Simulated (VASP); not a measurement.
VASP runs on Zn (hcp) share one base input (PBE GGA, plane waves, VASP's PBE PAW potentials (set 64)) and change the settings named in each case.

**INCAR**
```
LREAL  =  .False.
SYSTEM  =  Zn
LWAVE  =  .False.
LASPH  =  .True.
LMAXMIX  =  4
GGA  =  PE
ISIF  =  2
EDIFF  =  1E-6   ! SCF stop (eV)
ALGO  =  Normal   ! blocked Davidson
NELM  =  100   ! most electronic steps
ENCUT  =  400
PREC  =  Accurate
SIGMA  =  0.1   ! width (eV)
LCHARG  =  .False.
ISMEAR  =  1
```

**KPOINTS**
```
Automatic mesh
0
Gamma
14 14 7
0 0 0
```

POSCAR:
```
Zn
1
    1.3300000000    -2.3036280000     0.0000000000
    1.3300000000     2.3036280000     0.0000000000
    0.0000000000     0.0000000000     4.9500000000
Zn
2
Direct
  0.3333330000   0.6666670000   0.2500000000
  0.6666670000   0.3333330000   0.7500000000
```

POTCAR, in this order: Zn (PBE.64 set). Program: vasp_std.

```csv
change,E(σ→0) (eV/atom),pressure (GPa),electronic steps
base run,-1.1018,-0.35,11
EDIFF = 1E-2,-1.1040,13.23,7
EDIFF = 1E-3,-1.1018,-0.07,9
EDIFF = 1E-4,-1.1018,0.68,9
EDIFF = 1E-5,-1.1018,-0.35,10
EDIFF = 1E-8,-1.1018,-0.38,13
```

Problem. Read from the table how a loose EDIFF affects the energy and the pressure.

Solution. 
- The energy reads -1.1018 eV/atom at every EDIFF from 1E-3 down, and -1.1040 at 1E-2.
- The pressure needs a tighter stop: it is 13.23 GPa at 1E-2, -0.07 at 1E-3 and 0.68 at 1E-4, against -0.35 at 1E-5 and 1E-6.
- These shifts in pressure are leftover SCF error, not a property of Zn, and they don't shrink steadily with EDIFF.

Left out are runs that ran out of time, are held back, or changed the cell or the kind of run, fixed moments of cells without a moment, rows past the twelfth, gaps on odd meshes, pressures of charged cells and columns that move by less than the noise.

The compound is Zn in the hcp structure. The cell was not relaxed at this level.
